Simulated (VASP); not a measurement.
## Tellurium: what each functional gives for the gap

Aim: the gap of Tellurium on one structure at many levels of theory. The starting structure is a measured crystal structure from the Crystallography Open Database. Cell and atoms stay as given. Meshes and data sets differ where the inputs say so.

Method: Kohn-Sham DFT with plane waves and PAW; 9 levels of theory, named at each step, in VASP 6.6.1.

The database entry behind the starting cell differs from later determinations by our own check (inner coordinate of an old entry), so it need not match the best structure at ambient conditions.

### 1. Starting point

It takes space group P3_121 (No. 152, trigonal). The conventional cell has a = 4.454 Å, b = 4.454 Å, c = 5.924 Å, α = 90.00°, β = 90.00°, γ = 120.00°. Te has 2 Te at 2.86 Å nearest.

As a file:

```xyz
3
Lattice="4.4540 0.0000 0.0000 -2.2270 3.8573 0.0000 0.0000 0.0000 5.9240" Properties=species:S:1:pos:R:3 pbc="T T T"
Te    1.6279    2.8197    0.0000
Te   -0.5991    1.0376    3.9493
Te    1.1981    0.0000    1.9747
```

### 2. Bands with LDA

LDA, the lowest rung, knows the local density alone.

INCAR

```
SYSTEM = Te
PREC = Accurate
ENCUT = 350
EDIFF = 1E-06
NELM = 100
ISMEAR = 0
SIGMA = 0.03
LREAL = .FALSE.
ALGO = Normal
GGA = CA
NBANDS = 22
LORBIT = 11
LWAVE = .FALSE.
LCHARG = .FALSE.
KPAR = 4
```

POSCAR

```
Te
1.0
    4.4540000000      0.0000000000      0.0000000000
   -2.2270000000      3.8572771485      0.0000000000
    0.0000000000      0.0000000000      5.9240000000
Te
3
Direct
    0.7310000000      0.7310000000      0.0000000000
    0.0000000000      0.2690000000      0.6666666667
    0.2690000000      0.0000000000      0.3333333333
```

KPOINTS

```
Automatic mesh
0
Gamma
6 6 4
0 0 0
```

KPOINTS_OPT

```
Line mode
10
Line-mode
Reciprocal
  0.00000000   0.00000000   0.00000000 GAMMA
  0.50000000   0.00000000   0.00000000 M

  0.50000000   0.00000000   0.00000000 M
  0.33333333   0.33333333   0.00000000 K

  0.33333333   0.33333333   0.00000000 K
  0.00000000   0.00000000   0.00000000 GAMMA

  0.00000000   0.00000000   0.00000000 GAMMA
  0.00000000   0.00000000   0.50000000 A

  0.00000000   0.00000000   0.50000000 A
  0.50000000   0.00000000   0.50000000 L

  0.50000000   0.00000000   0.50000000 L
  0.33333333   0.33333333   0.50000000 H

  0.33333333   0.33333333   0.50000000 H
  0.00000000   0.00000000   0.50000000 A

  0.50000000   0.00000000   0.50000000 L
  0.50000000   0.00000000   0.00000000 M

  0.33333333   0.33333333   0.00000000 K
  0.33333333   0.33333333   0.50000000 H
```

PAW data sets: Te (LDA family, release 64).

Started as:

```sh
> mpirun -np 4 vasp_std
```

Output:

```text
[banner, memory and clock lines left out]
running    4 mpi-ranks, on    1 nodes
 distrk:  each k-point on    1 cores,    4 groups
 distr:  one band on    1 cores,    1 groups

 POSCAR found type information on POSCAR Te
 POSCAR found :  1 types and       3 ions
 LDA part: xc-table for (Slater(with rela. corr.)+CA(PZ))
 , standard interpolation
 POSCAR, INCAR and KPOINTS ok, starting setup
 FFT: planning ... GRIDC
 FFT: planning ... GRID_SOFT
 FFT: planning ... GRID
 WAVECAR not read
 entering main loop
       N       E                     dE             d eps       ncg     rms          rms(c)
DAV:   1     0.552442757967E+02    0.55244E+02   -0.49022E+03  1056   0.474E+02
DAV:   2    -0.752465376409E+01   -0.62769E+02   -0.59685E+02  1402   0.986E+01
DAV:   3    -0.113223085418E+02   -0.37977E+01   -0.37676E+01  1312   0.248E+01
DAV:   4    -0.113937443602E+02   -0.71436E-01   -0.71428E-01  1346   0.404E+00
DAV:   5    -0.113947461196E+02   -0.10018E-02   -0.10018E-02  1346   0.414E-01    0.121E+01
DAV:   6    -0.113570591780E+02    0.37687E-01   -0.14895E-02  1248   0.561E-01    0.762E+00
DAV:   7    -0.113433529464E+02    0.13706E-01   -0.36991E-02  1308   0.805E-01    0.321E-01
DAV:   8    -0.113424406843E+02    0.91226E-03   -0.59465E-03  1218   0.344E-01    0.145E-01
DAV:   9    -0.113424582409E+02   -0.17557E-04   -0.20289E-04  1278   0.706E-02    0.711E-02
DAV:  10    -0.113424550688E+02    0.31721E-05   -0.18639E-05  1308   0.193E-02    0.111E-02
DAV:  11    -0.113424548590E+02    0.20978E-06   -0.14548E-06   958   0.615E-03
   1 F= -.11342455E+02 E0= -.11342445E+02  d E =-.187864E-04
 Start KPOINTS_OPT (optional k-point list driver)
k-point batch [1-24\90]
       N       E                     dE             ncg
DAV:   1     0.154828933832E+04   -0.65521E+04     1056
DAV:   2     0.104870703768E+03   -0.14434E+04     1406
DAV:   3     0.199682486563E+02   -0.84902E+02     1302
DAV:   4     0.183178117505E+02   -0.16504E+01     1408
DAV:   5     0.182994379804E+02   -0.18374E-01     1386
DAV:   6     0.182986289603E+02   -0.80902E-03     1472
DAV:   7     0.182986230720E+02   -0.58883E-05     1252
DAV:   8     0.182986228545E+02   -0.21750E-06      872
[...]
k-point batch [73-90\90]
       N       E                     dE             ncg
DAV:   1     0.286569959558E+04   -0.67246E+04      792
DAV:   2     0.176287549112E+04   -0.11028E+04     1094
DAV:   3     0.170239915054E+04   -0.60476E+02      996
DAV:   4     0.170119979344E+04   -0.11994E+01     1058
DAV:   5     0.170118150958E+04   -0.18284E-01     1044
DAV:   6     0.170118067806E+04   -0.83152E-03     1100
DAV:   7     0.170118067661E+04   -0.14450E-05      926
DAV:   8     0.170118067658E+04   -0.31455E-07      658
```

It took 35 s on 4 MPI ranks of AMD EPYC 7R43, shared host; peak memory 0.55 GiB; 2.2 min of CPU time.

The logs omit lines about the potential files and the build; timing stands in the text.

OUTCAR, selected parts (step 2):

```text
ion  position               nearest neighbor table
   1  0.731  0.731  0.000-   3 2.86   2 2.86   3 3.47   2 3.47   2 3.47   3 3.47
   2  0.000  0.269  0.667-   1 2.86   3 2.86   1 3.47   1 3.47   3 3.47   3 3.47
   3  0.269  0.000  0.333-   1 2.86   2 2.86   1 3.47   1 3.47   2 3.47   2 3.47

  LATTYP: Found a hexagonal cell.
 ALAT       =     4.4540000000
 C/A-ratio  =     1.3300404131

 Subroutine GETGRP returns: Found  6 space group operations
 (whereof  2 operations were pure point group operations)

The static configuration has the point symmetry C_2 .
 The point group associated with its full space group is D_3 .

 Found     24 irreducible k-points:

   k-points           NKPTS =     24   k-points in BZ     NKDIM =     24   number of bands    NBANDS=     22

   dimension x,y,z NGX =    28 NGY =   28 NGZ =   36
   dimension x,y,z NGXF=    56 NGYF=   56 NGZF=   72

   ENCUT  =  350.0 eV  25.72 Ry    5.07 a.u.   6.79  6.79  9.04*2*pi/ulx,y,z

   NELECT =      18.0000    total number of electrons

 k-points in reciprocal lattice and weights: Automatic mesh
   0.00000000  0.00000000  0.00000000       0.007
   0.16666667  0.00000000  0.00000000       0.042
   0.33333333  0.00000000  0.00000000       0.042
   0.50000000  0.00000000  0.00000000       0.021
   0.16666667  0.16666667  0.00000000       0.042
   0.33333333  0.16666667  0.00000000       0.083
   0.33333333  0.33333333  0.00000000       0.014
   0.00000000  0.00000000  0.25000000       0.014
   0.16666667  0.00000000  0.25000000       0.042
[...]
0.33333333  0.16666667  0.50000000       0.083
   0.33333333  0.33333333  0.50000000       0.014

 average (electrostatic) potential at core
       1 -89.8555       2 -89.8555       3 -89.8555

 E-fermi :   5.8651

 k-point     1 :       0.0000    0.0000    0.0000
  band No.  band energies     occupation
    ...
      5       3.0461      2.00000
      6       3.0461      2.00000
      7       4.1282      2.00000
      8       4.1282      2.00000
      9       4.9684      2.00000
     10       6.7767      0.00000
     11       6.7767      0.00000
     12       7.3674      0.00000
     13      10.6961      0.00000
     14      10.6961      0.00000
    ...

 k-point     2 :       0.1667    0.0000    0.0000
  band No.  band energies     occupation
    ...
      5       2.3265      2.00000
      6       2.6929      2.00000
      7       4.5681      2.00000
      8       4.8957      2.00000
      9       5.0472      2.00000
     10       6.5596      0.00000
     11       6.6737      0.00000
     12       7.2173      0.00000
     13      10.0825      0.00000
     14      10.6959      0.00000
    ...

 k-point     3 :       0.3333    0.0000    0.0000
  band No.  band energies     occupation
    ...
      5       1.5998      2.00000
      6       2.2033      2.00000
      7       3.4236      2.00000
      8       4.8477      2.00000
      9       5.0041      2.00000
     10       6.6010      0.00000
     11       6.7577      0.00000
     12       8.5248      0.00000
     13       9.0508      0.00000
     14      11.6406      0.00000
    ...

  Total       -1.1685950     -1.1685950     -1.1560418      0.0000000      0.0000000      0.0000000
  in kB      -18.3962166    -18.3962166    -18.1986011      0.0000000      0.0000000      0.0000000
  external PRESSURE =     -18.3303448 kB  Pullay stress =       0.0000000 kB

  energy-cutoff  :      350.00
  volume of cell :      101.78
      direct lattice vectors                 reciprocal lattice vectors
     4.454000000  0.000000000  0.000000000     0.224517288  0.129625117  0.000000000
    -2.227000000  3.857277149  0.000000000     0.000000000  0.259250233  0.000000000
     0.000000000  0.000000000  5.924000000     0.000000000  0.000000000  0.168804862

 POSITION                                       TOTAL-FORCE (eV/Angst)
 -----------------------------------------------------------------------------------
      1.62794      2.81967      0.00000        -0.037814     -0.065496     -0.000000
     -0.59906      1.03761      3.94933        -0.037814      0.065496      0.000000
      1.19813      0.00000      1.97467         0.075628      0.000000     -0.000000
 -----------------------------------------------------------------------------------
    total drift:                                0.000000     -0.000000      0.000000

  FREE ENERGIE OF THE ION-ELECTRON SYSTEM (eV)
  ---------------------------------------------------
  free  energy   TOTEN  =       -11.3424548590 eV

  energy  without entropy=      -11.3424360727  energy(sigma->0) =      -11.34244547

 total charge
# of ion       s       p       d       tot
------------------------------------------
    1        1.440   1.819   0.045   3.304
    2        1.440   1.819   0.045   3.304
    3        1.440   1.819   0.045   3.304
--------------------------------------------------
tot          4.320   5.458   0.134   9.913

[... 3 further parts left out ...]
```

Spin-orbit coupling is off here; with elements this heavy it can split and shift levels by tenths of an eV.

LDA gives a least gap of 0.101 eV, and a least direct gap of 0.113 eV. Read at the sampled points alone, a gap this small can hide bands that cross between them, as inverted bands do.

### 3. Bands with PBE

PBE, the usual starting point, adds the gradient of the density.

INCAR: that of step 2 with these lines changed.

```diff
@@ -9,3 +9,3 @@
 ALGO = Normal
-GGA = CA
+GGA = PE
 NBANDS = 22
```

POSCAR is that of step 2.

KPOINTS is that of step 2.

KPOINTS_OPT is that of step 2.

PAW data sets: Te (PBE family, release 64).

Started as:

```sh
> mpirun -np 4 vasp_std
```

Output:

```text
[banner, memory and clock lines left out]
running    4 mpi-ranks, on    1 nodes
[...]
LDA part: xc-table for (Slater+PW92), standard interpolation
 POSCAR, INCAR and KPOINTS ok, starting setup
[...]
entering main loop
       N       E                     dE             d eps       ncg     rms          rms(c)
DAV:   1     0.560854186024E+02    0.56085E+02   -0.49178E+03  1056   0.474E+02
DAV:   2    -0.574922387050E+01   -0.61835E+02   -0.58794E+02  1402   0.988E+01
DAV:   3    -0.936232155785E+01   -0.36131E+01   -0.35844E+01  1318   0.242E+01
DAV:   4    -0.942838484756E+01   -0.66063E-01   -0.66056E-01  1346   0.387E+00
[...]
DAV:  10    -0.940653907070E+01   -0.37169E-04   -0.38036E-05  1224   0.293E-02    0.144E-02
DAV:  11    -0.940653635922E+01    0.27115E-05   -0.64596E-06  1300   0.127E-02    0.823E-03
DAV:  12    -0.940653658801E+01   -0.22879E-06   -0.75352E-07   800   0.409E-03
   1 F= -.94065366E+01 E0= -.94065363E+01  d E =-.488668E-06
 Start KPOINTS_OPT (optional k-point list driver)
k-point batch [1-24\90]
       N       E                     dE             ncg
DAV:   1     0.159348603301E+04   -0.65069E+04     1056
DAV:   2     0.172379818070E+03   -0.14211E+04     1418
DAV:   3     0.915088724887E+02   -0.80871E+02     1308
DAV:   4     0.899775460953E+02   -0.15313E+01     1414
DAV:   5     0.899606525070E+02   -0.16894E-01     1394
DAV:   6     0.899599073196E+02   -0.74519E-03     1466
DAV:   7     0.899599056338E+02   -0.16858E-05     1258
DAV:   8     0.899599055924E+02   -0.41365E-07      866
[...]
k-point batch [73-90\90]
       N       E                     dE             ncg
DAV:   1     0.289938423910E+04   -0.66909E+04      792
DAV:   2     0.181396111641E+04   -0.10854E+04     1094
DAV:   3     0.175638585897E+04   -0.57575E+02      996
DAV:   4     0.175526884819E+04   -0.11170E+01     1072
DAV:   5     0.175525428043E+04   -0.14568E-01     1044
DAV:   6     0.175525364398E+04   -0.63645E-03     1096
DAV:   7     0.175525363788E+04   -0.60920E-05      942
DAV:   8     0.175525363759E+04   -0.29470E-06      658
```

It took 41 s on 4 MPI ranks; peak memory 0.62 GiB.

Parts of OUTCAR (step 3):

```text
  Total        0.8456359      0.8456359      1.0884259      0.0000000      0.0000000     -0.0000000
  in kB       13.3121405     13.3121405     17.1341808      0.0000000      0.0000000     -0.0000000
  external PRESSURE =      14.5861539 kB  Pullay stress =       0.0000000 kB

 POSITION                                       TOTAL-FORCE (eV/Angst)
 -----------------------------------------------------------------------------------
      1.62794      2.81967      0.00000        -0.079061     -0.136938     -0.000000
     -0.59906      1.03761      3.94933        -0.079061      0.136938     -0.000000
      1.19813      0.00000      1.97467         0.158122     -0.000000      0.000000
 -----------------------------------------------------------------------------------
    total drift:                                0.000000     -0.000000      0.000000

  FREE ENERGIE OF THE ION-ELECTRON SYSTEM (eV)
  ---------------------------------------------------
  free  energy   TOTEN  =        -9.4065365880 eV

  energy  without entropy=       -9.4065360993  energy(sigma->0) =       -9.40653634

[... 2 parts as in an earlier step ...]

[... 1 further part left out ...]
[key lines of the parts left out:]
E-fermi :   6.0427
```

PBE gives a least gap of 0.146 eV, and a least direct gap of 0.161 eV. Read at the sampled points alone, a gap this small can hide bands that cross between them, as inverted bands do. The least gap is +0.046 eV from that of LDA.

### 4. Bands with r2SCAN

r2SCAN adds the kinetic-energy density, costs more than a GGA and is run with LASPH.

INCAR: that of step 3 with these lines changed.

```diff
@@ -9,3 +9,4 @@
 ALGO = Normal
-GGA = PE
+METAGGA = R2SCAN
+LASPH = .TRUE.
 NBANDS = 22
```

POSCAR is that of step 3.

KPOINTS is that of step 3.

KPOINTS_OPT is that of step 3.

Started as:

```sh
> mpirun -np 4 vasp_std
```

Output:

```text
[banner, memory and clock lines left out]
running    4 mpi-ranks, on    1 nodes
[...]
|                                                                             |
|               ----> ADVICE to this user running VASP <----                  |
|                                                                             |
|     You enforced a specific xc type in the INCAR file but a different       |
|     [... a line on the potential file left out ...]
|     I HOPE YOU KNOW WHAT YOU ARE DOING!                                     |
|                                                                             |

 LDA part: xc-table for (None), standard interpolation
 POSCAR, INCAR and KPOINTS ok, starting setup
[...]
entering main loop
       N       E                     dE             d eps       ncg     rms          rms(c)
DAV:   1    -0.124688744677E+02   -0.12469E+02   -0.50702E+03  1056   0.489E+02
DAV:   2    -0.756301666333E+02   -0.63161E+02   -0.60051E+02  1380   0.102E+02
[...]
DAV:  11    -0.762146997517E+02   -0.17028E-04   -0.24676E-05  1294   0.254E-02    0.703E-03
DAV:  12    -0.762146991318E+02    0.61995E-06   -0.13478E-06  1042   0.613E-03
   1 F= -.76214699E+02 E0= -.76214699E+02  d E =-.134950E-14
 Start KPOINTS_OPT (optional k-point list driver)
k-point batch [1-24\90]
       N       E                     dE             ncg
DAV:   1     0.149581541243E+04   -0.66046E+04     1056
DAV:   2     0.121418336896E+02   -0.14837E+04     1406
DAV:   3    -0.694042211259E+02   -0.81546E+02     1302
DAV:   4    -0.707550414960E+02   -0.13508E+01     1350
DAV:   5    -0.707837020489E+02   -0.28661E-01     1364
DAV:   6    -0.707850237901E+02   -0.13217E-02     1450
DAV:   7    -0.707850410048E+02   -0.17215E-04     1278
DAV:   8    -0.707850417705E+02   -0.76570E-06      922
[...]
k-point batch [73-90\90]
       N       E                     dE             ncg
DAV:   1     0.282645374650E+04   -0.67638E+04      792
DAV:   2     0.169399001302E+04   -0.11325E+04     1094
DAV:   3     0.163568677012E+04   -0.58303E+02      996
DAV:   4     0.163469978849E+04   -0.98698E+00     1024
DAV:   5     0.163467835987E+04   -0.21429E-01     1036
DAV:   6     0.163467739605E+04   -0.96382E-03     1088
DAV:   7     0.163467737969E+04   -0.16361E-04      980
DAV:   8     0.163467737890E+04   -0.78522E-06      694
```

It took 2.4 min on 4 MPI ranks; peak memory 0.66 GiB; 9.5 min of CPU time.

Parts of OUTCAR (step 4):

```text
  Total        0.5715233      0.5715233      0.5870662     -0.0000000      0.0000000      0.0000000
  in kB        8.9970136      8.9970136      9.2416939     -0.0000000      0.0000000      0.0000000
  external PRESSURE =       9.0785737 kB  Pullay stress =       0.0000000 kB

 POSITION                                       TOTAL-FORCE (eV/Angst)
 -----------------------------------------------------------------------------------
      1.62794      2.81967      0.00000         0.034542      0.059829      0.000000
     -0.59906      1.03761      3.94933         0.034542     -0.059829     -0.000000
      1.19813      0.00000      1.97467        -0.069084      0.000000      0.000000
 -----------------------------------------------------------------------------------
    total drift:                               -0.000000     -0.000001     -0.000000

  FREE ENERGIE OF THE ION-ELECTRON SYSTEM (eV)
  ---------------------------------------------------
  free  energy   TOTEN  =       -76.2146991318 eV

  energy  without entropy=      -76.2146991318  energy(sigma->0) =      -76.21469913

[... 2 parts as in an earlier step ...]

[... 1 further part left out ...]
[key lines of the parts left out:]
E-fermi :   5.9936
```

r2SCAN gives a least gap of 0.309 eV, and a least direct gap of 0.331 eV. The least gap is +0.208 eV from that of LDA.

(Part 1 of 3 ends here.)

[Lines on the potential files, build, host, timing and source positions are cut from VASP's logs without a mark.]

[Logs are printed without paths, hosts, clocks, repeated set-up lines and the standing remarks that a program may print on its own settings, such as how far it seeks lower states.]

[Hosts, paths, dates, database ids (printed as entryN), source tags and the programs' standing remarks are cut or masked in the printed files.]
